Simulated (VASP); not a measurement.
# Sr₅Cl₁₂: nudged elastic band

Sr₅Cl₁₂, defect, 17 atoms in the cell. PBE, nudged elastic band; PAW potentials Sr_sv, Cl (PBE set).

Path: a Sr atom hops into a neighbouring Sr vacancy; Moving images: 1; Length of the hop (Å): 4.933; Charge of the cell: -2.

## Input

INCAR.step1:
```
  ALGO = Normal
  EDIFF = 1E-6
  EDIFFG = -0.02
  ENCUT = 300
  IBRION = 2
  ISIF = 2
  ISMEAR = 0
  ISYM = 0
  KPAR = 8
  LASPH = T
  LCHARG = F
  LREAL = F
  LWAVE = F
  NELECT = 136.0
  NELM = 100
  NSW = 100
  POTIM = 0.5
  PREC = Normal
  SIGMA = 0.05
```

INCAR.step3, as INCAR.step1 but for:
```
- EDIFFG = -0.02
- IBRION = 2
- ISIF = 2
- POTIM = 0.5
+ EDIFFG = -0.05
+ IBRION = 1
+ IMAGES = 1
+ POTIM = 0.3
+ SPRING = -5
```

KPOINTS:
```
k-points
0
Gamma
  4 4 4
```

00/POSCAR:
```
Sr5Cl12
1.0
    0.0000000000      3.4883500000      3.4883500000
    6.9767000000      0.0000000000      6.9767000000
   10.4650500000     10.4650500000      0.0000000000
Sr Cl
5 12
Direct
    0.0091206425      0.0045774289      0.3241917340
    0.9908793518      0.9954225760      0.6758082651
    0.0000000017      0.4999999962      0.0000000042
    0.9964421680      0.5048596197      0.3325189295
    0.0035578267      0.4951403820      0.6674810701
    0.7233678668      0.3743774143      0.2682255677
    0.7573750981      0.3748471442      0.5784864957
    0.7405175524      0.4049200262      0.9030108657
    0.7370895905      0.8644565020      0.2656299939
    0.7529971205      0.8759136156      0.5807165861
    0.7855064128      0.8545258903      0.9066831731
    0.2144936038      0.1454740992      0.0933168270
    0.2470028764      0.1240863916      0.4192834106
    0.2629103955      0.1355434989      0.7343700152
    0.2594824376      0.5950799822      0.0969891360
    0.2426249152      0.6251528473      0.4215135012
    0.2766321396      0.6256225855      0.7317744249
```

01/POSCAR:
```
Sr5Cl12
1.0
    0.0000000000      3.4883500000      3.4883500000
    6.9767000000      0.0000000000      6.9767000000
   10.4650500000     10.4650500000      0.0000000000
Sr Cl
5 12
Direct
    0.0005968845      0.0002006629      0.1762428460
    0.9989745856      1.0000830207      0.6768990942
   -0.0055660222      0.5088376797      0.0076520891
    1.0055037241      0.4912437821      0.3451786062
    0.0000416898      0.4994644192      0.6768575810
    0.7320658100      0.3892768787      0.2618367157
    0.7401306143      0.3740514384      0.6002866326
    0.7593529594      0.3982372936      0.9117338069
    0.6669057146      0.8205339480      0.2894615858
    0.7439228814      0.8706394058      0.5991001557
    0.7740349232      0.8652897341      0.9182926681
    0.3334597027      0.1797099187      0.0633724718
    0.2259879955      0.1345973432      0.4346086579
    0.2560279923      0.1293355342      0.7537178648
    0.2678685228      0.6106798072      0.0910835710
    0.2405737778      0.6018528945      0.4411558175
    0.2601182441      0.6259662388      0.7525198356
```

02/POSCAR:
```
Sr5Cl12
1.0
    0.0000000000      3.4883500000      3.4883500000
    6.9767000000      0.0000000000      6.9767000000
   10.4650500000     10.4650500000      0.0000000000
Sr Cl
5 12
Direct
   -0.0090983638     -0.0045998202      0.0287423495
    1.0090915990      1.0045900887      0.6771421133
    0.0035827021      0.4951659808      0.0203883227
    1.0000015152      0.5000164887      0.3529294713
   -0.0035832526      0.5048264742      0.6854935709
    0.7404611317      0.4050114711      0.2559025699
    0.7232615242      0.3743870509      0.6212317763
    0.7573823657      0.3748105343      0.9314492039
    0.7856412725      0.8545041594      0.2596327492
    0.7370169882      0.8644297898      0.6186200400
    0.7529795044      0.8759178822      0.9336576577
    0.2629809376      0.1355243042      0.0872908407
    0.2143774911      0.1455069991      0.4462672165
    0.2470726008      0.1240773519      0.7721918485
    0.2767103581      0.6256663970      0.0846259629
    0.2595183007      0.5950197247      0.4499571569
    0.2426033251      0.6251451232      0.7744771499
```

POSCAR.step1:
```
Sr5Cl12
1.0
    0.0000000000      3.4883500000      3.4883500000
    6.9767000000      0.0000000000      6.9767000000
   10.4650500000     10.4650500000      0.0000000000
Sr Cl
5 12
Direct
    0.0000000000      0.0000000000      0.3333333333
    0.0000000000      0.0000000000      0.6666666667
    0.0000000000      0.5000000000      0.0000000000
    0.0000000000      0.5000000000      0.3333333333
    0.0000000000      0.5000000000      0.6666666667
    0.7500000000      0.3750000000      0.2500000000
    0.7500000000      0.3750000000      0.5833333333
    0.7500000000      0.3750000000      0.9166666667
    0.7500000000      0.8750000000      0.2500000000
    0.7500000000      0.8750000000      0.5833333333
    0.7500000000      0.8750000000      0.9166666667
    0.2500000000      0.1250000000      0.0833333333
    0.2500000000      0.1250000000      0.4166666667
    0.2500000000      0.1250000000      0.7500000000
    0.2500000000      0.6250000000      0.0833333333
    0.2500000000      0.6250000000      0.4166666667
    0.2500000000      0.6250000000      0.7500000000
```

POSCAR.step2:
```
Sr5Cl12
1.0
    0.0000000000      3.4883500000      3.4883500000
    6.9767000000      0.0000000000      6.9767000000
   10.4650500000     10.4650500000      0.0000000000
Sr Cl
5 12
Direct
    0.0000000000      0.0000000000      0.0000000000
    0.0000000000      0.0000000000      0.6666666667
    0.0000000000      0.5000000000      0.0000000000
    0.0000000000      0.5000000000      0.3333333333
    0.0000000000      0.5000000000      0.6666666667
    0.7500000000      0.3750000000      0.2500000000
    0.7500000000      0.3750000000      0.5833333333
    0.7500000000      0.3750000000      0.9166666667
    0.7500000000      0.8750000000      0.2500000000
    0.7500000000      0.8750000000      0.5833333333
    0.7500000000      0.8750000000      0.9166666667
    0.2500000000      0.1250000000      0.0833333333
    0.2500000000      0.1250000000      0.4166666667
    0.2500000000      0.1250000000      0.7500000000
    0.2500000000      0.6250000000      0.0833333333
    0.2500000000      0.6250000000      0.4166666667
    0.2500000000      0.6250000000      0.7500000000
```

Commands (each step's output is kept before the next begins):
```
cat potpaw_PBE.64/Sr_sv/POTCAR potpaw_PBE.64/Cl/POTCAR > POTCAR
cp INCAR.step1 INCAR
cp POSCAR.step1 POSCAR
mpirun -np 8 vasp_std > vasp.out
cp POSCAR.step2 POSCAR
mpirun -np 8 vasp_std > vasp.out
# 00 and 02 hold the relaxed ends, the second shifted as a whole so that the mean position stays; the images between are interpolated (pair-distance (IDPP))
cp INCAR.step3 INCAR
mpirun -np 8 vasp_std > vasp.out
```

## Result

- Barrier (eV): 1.306
- Barrier of the reverse step (eV): 1.306
- Energy of the second end over the first (eV): 0.000
- Top of the path (share of its length): 0.50
- Length of the path (Å): 6.82
- Steps of the band: 39
- Ionic steps, all stages: 73
- Electronic steps, all stages: 647

Energy along the relaxed band:

| Image | Distance along the path (Å) | Energy above the first end (eV) | Slope along the path (eV/Å) | Largest force across the path (eV/Å) |
|---|---|---|---|---|
| 0 | 0.000 | 0.000 | relaxed end |  |
| 1 | 3.411 | 1.306 | -0.001 | 0.049 |
| 2 | 6.822 | 0.000 | relaxed end |  |

The cell is SrCl2 (18 atoms) with one Sr atom missing.

The two ends have the same energy within 0.01 eV.

Limits: the cell holds 17 atoms, so the vacancy or interstitial meets its own images and the barrier isn't that of a lone defect; the cell is charged against a uniform background; the barrier compares two equally charged cells; the path is symmetric, so a single image sits on its top whatever the springs; on other paths one image isn't enough.

VASP 6.6.1 took 2719 s on 8 cores (Intel Xeon 6975P-C (Granite Rapids)), a shared host.
